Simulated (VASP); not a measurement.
A run of VASP 6.6.1 is set up as follows.

File POSCAR:

```
Tl2Ag
1.0
    3.8939050000      0.0148470000      0.0307010000
   -1.9340950000      3.2162440000      0.0122230000
   -1.8908970000      1.1208210000      6.5103760000
Ag Tl
1 2
Direct
    0.9864140000      0.0215030000      0.9647340000
    0.2165450000      0.6953210000      0.7692780000
    0.6634390000      0.2204850000      0.2714970000
```

Contents of INCAR.step1:

```
SYSTEM = Tl2Ag
PREC = Accurate ; ENCUT = 520
ISMEAR = -5 ; SIGMA = 0.1
LREAL = .FALSE. ; LASPH = .TRUE.
NELM = 100 ; LMAXMIX = 4
GGA = PE ; ALGO = Normal
EDIFF = 1E-4 ; LWAVE = .TRUE.
LCHARG = .FALSE.
```

INCAR.step2

```
SYSTEM = Tl2Ag
PREC = Accurate ; ENCUT = 520
EDIFF = 1E-6 ; ISMEAR = -1
SIGMA = 0.1 ; LREAL = .FALSE.
LASPH = .TRUE. ; NELM = 100
ALGO = Normal ; ISIF = 2
LWAVE = .FALSE. ; LCHARG = .FALSE.
LMAXMIX = 4 ; METAGGA = R2SCAN
LMIXTAU = .TRUE. ; LORBIT = 11
ISTART = 1
```

File KPOINTS:

```
Automatic mesh
0
Gamma
  5 6 3
  0 0.5 0.5
```

Potentials or basis: VASP PAW PBE potentials, release 64 (Ag, Tl_d).

Launch:

```bash
$ cat potpaw_PBE.64/Ag/POTCAR potpaw_PBE.64/Tl_d/POTCAR > POTCAR
$ cp INCAR.step1 INCAR
$ mpirun -np 1 vasp_std > vasp.out
$ cp INCAR.step2 INCAR
$ mpirun -np 1 vasp_std > vasp.out
```

Question: What does it give for the band gap on the k mesh?

Answer: None (metal or under the smearing width).

Question: Predict the largest force.

Answer: 5.362 eV/Å.

Stress tensor (GPa, compression positive):
```
 7.09 -1.45  1.00
-1.45 19.92 -8.02
 1.00 -8.02  9.46
```

Caveat: the k mesh is coarse (spacing up to 0.38 Å⁻¹), so the values aren't converged; the PAW data sets were made with another functional, which shifts forces and pressure a little; tetrahedron occupations give inexact forces and stress in metals. Spin-orbit coupling is left out, which matters for the levels of Tl.

Timing: the r2SCAN single point behind this (3 atoms in its input) needed 4.1 min of wall time on one MPI rank of Intel Xeon Platinum 8259CL (Skylake/Cascade Lake). The host was shared with other jobs.
